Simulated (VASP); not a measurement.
These are HSE06 screened hybrid, VASP's PBE PAW potentials (set 64) (plane waves; VASP) values and carry that method's errors.

A VASP calculation is set up with these files.

File POSCAR:
```
Al32As31
1
   11.4648462108     0.0000000000     0.0000000000
    0.0000000000    11.4648462108     0.0000000000
    0.0000000000     0.0000000000    11.4648462108
Al As
32 31
Direct
  0.4999422557   0.0011169914   0.9999054198
  0.7493071120   0.2494127218   0.9988561476
  0.7497189503   0.9998215120   0.2508270608
  0.0009156563   0.0006550336   0.9990738944
  0.2499644813   0.2487200668   0.9998257640
  0.5009798887   0.5008424933   0.9988903508
  0.7500816407   0.7490950978   0.0000965181
  0.2498622930   0.0011691172   0.2499892835
  0.5023637711   0.2509959892   0.2521746775
  0.7470429498   0.4980459833   0.2535554841
  0.5007212716   0.9999982428   0.4995663829
  0.7471052906   0.2531360537   0.4961034364
  0.7499120380   0.0017681815   0.7497843623
  0.0001845014   0.5012833527   0.0001447066
  0.2491134813   0.7494267499   0.9991298546
  0.0015165752   0.2491135953   0.2507996865
  0.2484777460   0.5009685594   0.2509757318
  0.5005910073   0.7503552472   0.2506553004
  0.0000716018   0.0013119545   0.5002283782
  0.2485783359   0.2492380816   0.4993909927
  0.5025004775   0.4988816714   0.4978953277
  0.7496908817   0.7505044455   0.4996123414
  0.2491891467   0.0006685173   0.7510901460
  0.5009914436   0.2493490357   0.7513220579
  0.7494883617   0.5008866907   0.7515405996
  0.0002415390   0.7490340017   0.2500199301
  0.0015306072   0.5011217942   0.4995652338
  0.2501006816   0.7492290923   0.5002660056
  0.0002911958   0.2487840692   0.7505333579
  0.2497915321   0.5014556213   0.7505905881
  0.5000195955   0.7491339432   0.7504882254
  0.0009871462   0.7495672565   0.7511540245
  0.6259478770   0.1263350042   0.1267658553
  0.8731826937   0.3741180441   0.1270987817
  0.8732159027   0.1267168994   0.3743239224
  0.1250934826   0.1250551527   0.1249148478
  0.3767678925   0.3760310487   0.1269034238
  0.6243355327   0.6233941501   0.1271028363
  0.8751830065   0.8750629918   0.1250016516
  0.3767215277   0.1265254015   0.3757906519
  0.8734100853   0.6236425190   0.3758454500
  0.6244870506   0.1274984775   0.6222785624
  0.8735450097   0.3759873189   0.6234386990
  0.8749107172   0.1251632401   0.8750973392
  0.1250213478   0.6250352313   0.1250610494
  0.3748741293   0.8750591603   0.1249215661
  0.1249216255   0.3750365964   0.3751416345
  0.3767215420   0.6235780966   0.3743278083
  0.6250504839   0.8750641925   0.3751184457
  0.1249837707   0.1250962171   0.6251990618
  0.3765517931   0.3741592130   0.6234971631
  0.6258897279   0.6237409081   0.6235297324
  0.8751258344   0.8752529752   0.6252725511
  0.3751720291   0.1251257864   0.8749483629
  0.6250798528   0.3750530139   0.8750580670
  0.8750368019   0.6250152857   0.8752240737
  0.1250140647   0.8751469173   0.3751308590
  0.1252202008   0.6251724916   0.6251663244
  0.3751102044   0.8751493675   0.6252695686
  0.1250456942   0.3750504562   0.8752450985
  0.3751391002   0.6249638709   0.8752075901
  0.6251567930   0.8753358353   0.8749748224
  0.1250867691   0.8750679728   0.8750859284
```

### KPOINTS
```
Automatic mesh
0
Gamma
1 1 1
0 0 0
```

**INCAR**
```
AEXX=0.25
ALGO=Normal
EDIFF=1E-5
ENCUT=400
GGA=PE
HFSCREEN=0.2
ISIF=0
ISMEAR=0
ISPIN=2
ISYM=0
LASPH=.TRUE.
LCHARG=.FALSE.
LHFCALC=.TRUE.
LMAXMIX=4
LORBIT=10
LREAL=Auto
LWAVE=.FALSE.
MAGMOM=63*0.0317
NELECT=250.0
NELM=50
NELMIN=4
NUPDOWN=2
PREC=Normal
PRECFOCK=Fast
SIGMA=0.05
SYSTEM=Al32As31
```

POTCAR, in this order: Al As (PBE.64 set). Program: vasp_gam. Read from the step before: WAVECAR.

Output

### OSZICAR
```
       N       E                     dE             d eps       ncg     rms          rms(c)
DAV:   1    -0.341403445150E+03   -0.34140E+03   -0.21702E+01   724   0.988E+00    0.435E+01
DAV:   2    -0.341572201503E+03   -0.16876E+00   -0.73220E-01   746   0.190E+00    0.338E+01
DAV:   3    -0.341545939602E+03    0.26262E-01   -0.22282E-02   736   0.325E-01    0.210E+01
DAV:   4    -0.341542170778E+03    0.37688E-02   -0.84578E-03   682   0.176E-01    0.125E+01
DAV:   5    -0.341549652760E+03   -0.74820E-02   -0.74522E-03   698   0.162E-01    0.742E+00
DAV:   6    -0.341552100658E+03   -0.24479E-02   -0.61065E-03   698   0.141E-01    0.435E+00
DAV:   7    -0.341551316907E+03    0.78375E-03   -0.21152E-03   684   0.827E-02    0.252E+00
DAV:   8    -0.341551042388E+03    0.27452E-03   -0.43913E-04   740   0.386E-02    0.144E+00
DAV:   9    -0.341550960305E+03    0.82083E-04   -0.10078E-04   692   0.187E-02    0.822E-01
DAV:  10    -0.341550942992E+03    0.17313E-04   -0.34493E-05   444   0.106E-02    0.477E-01
DAV:  11    -0.341550943875E+03   -0.88290E-06   -0.22479E-05   396   0.798E-03
   1 F= -.34155094E+03 E0= -.34155054E+03  d E =-.812509E-03  mag=     2.0000
```

OUTCAR:
```
------------------------ aborting loop because EDIFF is reached ----------------------------------------
  volume of cell :     1506.97
      direct lattice vectors                 reciprocal lattice vectors
    11.464846211  0.000000000  0.000000000     0.087223150  0.000000000  0.000000000
     0.000000000 11.464846211  0.000000000     0.000000000  0.087223150  0.000000000
     0.000000000  0.000000000 11.464846211     0.000000000  0.000000000  0.087223150
  FREE ENERGIE OF THE ION-ELECTRON SYSTEM (eV)
  ---------------------------------------------------
  free  energy   TOTEN  =      -341.5509438746 eV

  energy  without entropy=     -341.5501313656  energy(sigma->0) =     -341.55053762

  exchange ACFDT corr.  =         0.00000000  see jH, gK, PRB 81, 115126

 total charge

# of ion       s       p       d       tot
------------------------------------------
    1        0.450   0.365   0.000   0.815
    2        0.447   0.371   0.000   0.818
    3        0.447   0.372   0.000   0.818
    4        0.447   0.369   0.000   0.816
    5        0.450   0.365   0.000   0.815
    6        0.447   0.371   0.000   0.818
    7        0.450   0.364   0.000   0.814
    8        0.451   0.365   0.000   0.815
    9        0.474   0.323   0.000   0.797
   10        0.473   0.322   0.000   0.795
   11        0.447   0.371   0.000   0.818
   12        0.473   0.322   0.000   0.795
   13        0.450   0.364   0.000   0.814
   14        0.450   0.365   0.000   0.815
   15        0.447   0.370   0.000   0.816
   16        0.447   0.371   0.000   0.818
   17        0.447   0.371   0.000   0.818
   18        0.447   0.371   0.000   0.818
   19        0.450   0.365   0.000   0.815
   20        0.447   0.371   0.000   0.818
   21        0.473   0.322   0.000   0.796
   22        0.447   0.371   0.000   0.818
   23        0.447   0.370   0.000   0.816
   24        0.447   0.371   0.000   0.818
   25        0.446   0.371   0.000   0.818
   26        0.450   0.365   0.000   0.815
   27        0.447   0.371   0.000   0.818
   28        0.450   0.365   0.000   0.815
   29        0.450   0.365   0.000   0.815
   30        0.450   0.365   0.000   0.815
   31        0.450   0.365   0.000   0.815
   32        0.447   0.370   0.000   0.816
   33        1.205   1.687   0.025   2.917
   34        1.209   1.674   0.023   2.906
   35        1.204   1.690   0.025   2.918
   36        1.202   1.705   0.024   2.931
   37        1.210   1.673   0.023   2.905
   38        1.206   1.684   0.025   2.915
   39        1.205   1.694   0.022   2.921
   40        1.206   1.684   0.025   2.915
   41        1.206   1.683   0.025   2.914
   42        1.206   1.684   0.025   2.914
   43        1.210   1.671   0.023   2.904
   44        1.201   1.705   0.024   2.930
   45        1.202   1.705   0.024   2.931
   46        1.205   1.693   0.022   2.921
   47        1.201   1.703   0.025   2.929
   48        1.204   1.689   0.025   2.918
   49        1.201   1.704   0.025   2.929
   50        1.202   1.704   0.024   2.930
   51        1.209   1.674   0.023   2.906
   52        1.205   1.685   0.025   2.916
   53        1.205   1.693   0.022   2.921
   54        1.202   1.704   0.024   2.930
   55        1.201   1.704   0.025   2.930
   56        1.202   1.703   0.024   2.929
   57        1.210   1.679   0.024   2.913
   58        1.202   1.704   0.024   2.930
   59        1.205   1.693   0.022   2.921
   60        1.211   1.677   0.024   2.912
   61        1.201   1.705   0.024   2.931
   62        1.211   1.676   0.024   2.911
   63        1.201   1.705   0.025   2.931
--------------------------------------------------
tot         51.792  64.034   0.745 116.571

 magnetization (x)

# of ion       s       p       d       tot
------------------------------------------
    1       -0.001   0.003   0.000   0.002
    2       -0.001   0.004   0.000   0.003
    3       -0.001   0.004   0.000   0.003
    4       -0.001   0.003   0.000   0.003
    5       -0.001   0.004   0.000   0.003
    6       -0.001   0.004   0.000   0.003
    7       -0.001   0.003   0.000   0.002
    8       -0.001   0.003   0.000   0.003
    9       -0.001   0.003   0.000   0.002
   10       -0.001   0.003   0.000   0.002
   11       -0.001   0.004   0.000   0.003
   12        0.001   0.004   0.000   0.005
   13       -0.001   0.003   0.000   0.002
   14       -0.001   0.003   0.000   0.003
   15       -0.001   0.003   0.000   0.002
   16       -0.000   0.004   0.000   0.003
   17       -0.001   0.004   0.000   0.003
   18       -0.001   0.004   0.000   0.003
   19       -0.000   0.002   0.000   0.002
   20       -0.001   0.004   0.000   0.003
   21        0.002   0.005   0.000   0.006
   22       -0.001   0.004   0.000   0.003
...
```
(Selected blocks of OUTCAR.)

The cell is charged, with a uniform compensating background. The supercell is sampled at Γ alone, which is coarse: total energies, pressure and levels can be off, energies of defects by several tenths of an eV.

The cell is a supercell with a defect, built from AlAs (zinc blende): vac_As, charge +1. NUPDOWN=2 holds it in a triplet, which isn't the ground state: the highest filled spin-up level (4.89 eV) lies above the lowest empty spin-down level (3.09 eV). The energy and moment are those of this forced state. The cell's shape comes from a PBE relaxation.
